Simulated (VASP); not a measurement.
Computed with PBE GGA with D3 dispersion (Becke-Johnson damping), VASP's PBE PAW potentials (set 64) (plane waves; VASP).

A VASP calculation is set up with these files.

POSCAR:
```
Hf
1
    1.5839635984    -2.7435053925     0.0000000000
    1.5839635984     2.7435053925     0.0000000000
    0.0000000000     0.0000000000     5.0113489273
Hf
2
Direct
  0.3333330000   0.6666670000   0.2500000000
  0.6666670000   0.3333330000   0.7500000000
```

### KPOINTS
```
k-points along high-symmetry lines
10
Line-mode
Reciprocal
  0.000000   0.000000   0.000000 ! GAMMA
  0.000000   0.500000   0.000000 ! M

  0.000000   0.500000   0.000000 ! M
 -0.333333   0.666667   0.000000 ! K

 -0.333333   0.666667   0.000000 ! K
  0.000000   0.000000   0.000000 ! GAMMA

  0.000000   0.000000   0.000000 ! GAMMA
  0.000000   0.000000   0.500000 ! A

  0.000000   0.000000   0.500000 ! A
  0.000000   0.500000   0.500000 ! L

  0.000000   0.500000   0.500000 ! L
 -0.333333   0.666667   0.500000 ! H

 -0.333333   0.666667   0.500000 ! H
  0.000000   0.000000   0.500000 ! A

  0.000000   0.500000   0.500000 ! L
  0.000000   0.500000   0.000000 ! M

 -0.333333   0.666667   0.500000 ! H
 -0.333333   0.666667   0.000000 ! K
```

INCAR:
```
# general
SYSTEM =Hf
PREC   =Accurate
ENCUT  =520
LREAL  =.FALSE.   # projection in real space or not
LASPH  =.TRUE.   # aspherical one-centre terms
ICHARG =11   # fixed density

# electronic loop
EDIFF  =1E-7
NELM   =100   # most electronic steps
ALGO   =Normal
LMAXMIX=6

# smearing
ISMEAR =0   # Gaussian
SIGMA  =0.05   # width (eV)

# functional
GGA    =PE   # PBE
IVDW   =12   # D3, Becke-Johnson

# output
LWAVE  =.FALSE.
LCHARG =.FALSE.
LORBIT =11   # lm-projected
```

POTCAR, in this order: Hf_pv (PBE.64 set). Program: vasp_std. Read from the step before: CHGCAR.

What VASP printed:

OSZICAR:
```
       N       E                     dE             d eps       ncg     rms          rms(c)
DAV:   1     0.501476372321E+02    0.50148E+02   -0.11887E+04  2544   0.136E+03
DAV:   2    -0.176119984823E+02   -0.67760E+02   -0.66280E+02  3126   0.273E+02
DAV:   3    -0.198276003769E+02   -0.22156E+01   -0.20847E+01  3420   0.319E+01
DAV:   4    -0.198513853757E+02   -0.23785E-01   -0.23770E-01  2978   0.404E+00
DAV:   5    -0.198517771285E+02   -0.39175E-03   -0.39164E-03  3434   0.414E-01
DAV:   6    -0.198517855559E+02   -0.84275E-05   -0.84272E-05  3152   0.560E-02
DAV:   7    -0.198517858589E+02   -0.30295E-06   -0.30256E-06  3270   0.788E-03
DAV:   8    -0.198517858698E+02   -0.10924E-07   -0.11793E-07  2760   0.148E-03
   1 F= -.20777923E+02 E0= -.20776368E+02  d E =-.310916E-02
```

**OUTCAR**
```
 val. band max:        5.2207243000   @ k =  -0.3333   0.6667   0.2222

 cond. band min:       5.2461653193   @ k =   0.0000   0.0000   0.5000



 k-point     1 :       0.0000    0.0000    0.0000
  band No.  band energies     occupation
      1     -25.9519      2.00000
      2     -25.1369      2.00000
      3     -25.1369      2.00000
      4     -25.0033      2.00000
      5     -24.9977      2.00000
      6     -24.9977      2.00000
      7      -2.3655      2.00000
      8       1.3155      2.00000
      9       5.8462      0.00000
     10       6.2947      0.00000
     11       6.2948      0.00000
     12       6.5839      0.00000
     13       7.1473      0.00000
     14       7.1473      0.00000

 k-point     2 :       0.0000    0.0556    0.0000
  band No.  band energies     occupation
      1     -25.9432      2.00000
      2     -25.1558      2.00000
      3     -25.1432      2.00000
      4     -25.0178      2.00000
      5     -25.0073      2.00000
      6     -25.0002      2.00000
      7      -2.2686      2.00000
      8       1.4114      2.00000
      9       5.7104      0.00000
     10       6.0007      0.00000
     11       6.3858      0.00000
     12       6.8165      0.00000
     13       7.0408      0.00000
     14       7.2340      0.00000

 k-point     3 :       0.0000    0.1111    0.0000
  band No.  band energies     occupation
      1     -25.9174      2.00000
      2     -25.2102      2.00000
      3     -25.1613      2.00000
      4     -25.0748      2.00000
      5     -25.0193      2.00000
      6     -25.0076      2.00000
      7      -1.9842      2.00000
      8       1.6861      2.00000
      9       5.3428      0.00131
     10       5.5401      0.00000
     11       6.6569      0.00000
     12       6.7329      0.00000
     13       7.1680      0.00000
     14       7.3726      0.00000

 k-point     4 :       0.0000    0.1667    0.0000
  band No.  band energies     occupation
      1     -25.8761      2.00000
...
```

The density is held fixed in this step, so its total energy and stress have no physical meaning. Unless said otherwise, spin-orbit coupling is left out, though it shifts the bands of the heavy elements here.

The compound is Hf in the hcp structure. It was relaxed first. It is a metal: the "val. band max" and "cond. band min" in the log are only the levels nearest the Fermi level at the sampled points of the path, and the space between them is no band gap. That Fermi level, and the occupations with it, come from filling the bands at the path's points alone; the metal's true Fermi level has to be taken from a run on a uniform mesh.
